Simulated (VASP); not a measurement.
Given:

```
MnO2
1.0
    4.45757     0.00000     0.00000
    0.00000     4.45757     0.00000
    0.00000     0.00000     2.89736
Mn O
2 4
Cartesian
  0.00000   0.00000   0.00000
  2.22878   2.22878   1.44868
  1.35925   1.35925   0.00000
  3.58803   0.86954   1.44868
  0.86954   3.58803   1.44868
  3.09832   3.09832   0.00000
```
Starting moments (μB, in the order of the record's atoms Mn Mn O O O O): 2.6 -2.6 0.0 0.0 0.0 0.0.

The numbers are results of revPBE GGA, VASP's PBE PAW potentials (set 64) (plane waves; VASP), not measurements. Run with 520 eV cut-off, 8×8×12 Γ-centred mesh, tetrahedra with Blöchl corrections, potentials Mn_pv O.

Problem. Tabulate the total density of states (states/eV per cell) against energy (eV; zero at the valence-band maximum or, without a gap, the Fermi level).

Solution. 
```json
[
 {"E (eV)": "-9.91", "DOS (states/eV)": "0.00"},
 {"E (eV)": "-9.31", "DOS (states/eV)": "0.00"},
 {"E (eV)": "-8.82", "DOS (states/eV)": "0.00"},
 {"E (eV)": "-8.23", "DOS (states/eV)": "0.00"},
 {"E (eV)": "-7.74", "DOS (states/eV)": "0.00"},
 {"E (eV)": "-7.14", "DOS (states/eV)": "0.95"},
 {"E (eV)": "-6.55", "DOS (states/eV)": "2.63"},
 {"E (eV)": "-6.06", "DOS (states/eV)": "4.79"},
 {"E (eV)": "-5.47", "DOS (states/eV)": "5.78"},
 {"E (eV)": "-4.88", "DOS (states/eV)": "2.37"},
 {"E (eV)": "-4.38", "DOS (states/eV)": "3.43"},
 {"E (eV)": "-3.79", "DOS (states/eV)": "7.04"},
 {"E (eV)": "-3.20", "DOS (states/eV)": "4.03"},
 {"E (eV)": "-2.71", "DOS (states/eV)": "3.29"},
 {"E (eV)": "-2.12", "DOS (states/eV)": "5.04"},
 {"E (eV)": "-1.62", "DOS (states/eV)": "4.90"},
 {"E (eV)": "-1.03", "DOS (states/eV)": "4.37"},
 {"E (eV)": "-0.44", "DOS (states/eV)": "3.38"},
 {"E (eV)": "0.06", "DOS (states/eV)": "0.50"},
 {"E (eV)": "0.65", "DOS (states/eV)": "2.38"},
 {"E (eV)": "1.14", "DOS (states/eV)": "6.83"}
]
```
Within 2 eV below the Fermi level the largest weight inside VASP's projection spheres is O p, then Mn d.

The compound is MnO2 in the rutile structure. It was relaxed first. The run held 30 bands per spin, only a few of them empty, so the table stops at 1.14 eV: higher up, Mn d states would be missing from the count.
